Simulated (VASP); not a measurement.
Computed with PBE GGA, VASP's PBE PAW potentials (set 64) (plane waves; VASP 6.6.1).

Input for VASP

**INCAR**
```
SYSTEM = Mg2Ge
PREC = Accurate
ENCUT = 350
EDIFF = 1E-6
NELM = 100
ALGO = Normal
LREAL = .FALSE.
LASPH = .TRUE.
ISMEAR = 0
SIGMA = 0.05
GGA = PE
LMAXMIX = 4
LWAVE = .FALSE.
LCHARG = .TRUE.
```

File KPOINTS:
```
Automatic mesh
0
gamma
6 6 6
0 0 0
```

### POSCAR
```
Mg2Ge
1
    0.0000000000     3.2058799412     3.2058799412
    3.2058799412     0.0000000000     3.2058799412
    3.2058799412     3.2058799412    -0.0000000000
Mg Ge
2 1
Direct
  0.2500000000   0.2500000000   0.2500000000
  0.7500000000   0.7500000000   0.7500000000
  0.0000000000   0.0000000000   0.0000000000
```

POTCAR, in this order: Mg Ge_d (PBE.64 set). Program: vasp_std.

Problem. What does the run give for the energy per atom (σ→0), band gap (on the k-mesh)?

Solution. 
```yaml
energy per atom (σ→0): -2.779 eV/atom
band gap (on the k-mesh): 0.15 eV
```

### OSZICAR
```
...
DAV:   6    -0.841890484775E+01    0.40554E+00   -0.57815E-01   526   0.436E+00    0.171E+00
DAV:   7    -0.833667008291E+01    0.82235E-01   -0.29539E-01   511   0.371E+00    0.544E-01
DAV:   8    -0.833753412886E+01   -0.86405E-03   -0.18444E-02   506   0.231E+00    0.126E-01
DAV:   9    -0.833745171476E+01    0.82414E-04   -0.14222E-03   501   0.694E-01    0.293E-02
DAV:  10    -0.833746919442E+01   -0.17480E-04   -0.11640E-04   451   0.961E-02    0.118E-02
DAV:  11    -0.833747529542E+01   -0.61010E-05   -0.18671E-05   486   0.560E-02    0.450E-03
DAV:  12    -0.833747534205E+01   -0.46628E-07   -0.35937E-06   496   0.214E-02
   1 F= -.83374753E+01 E0= -.83374348E+01  d E =-.810737E-04
```

The compound is Mg2Ge in the antifluorite structure. It was relaxed first.
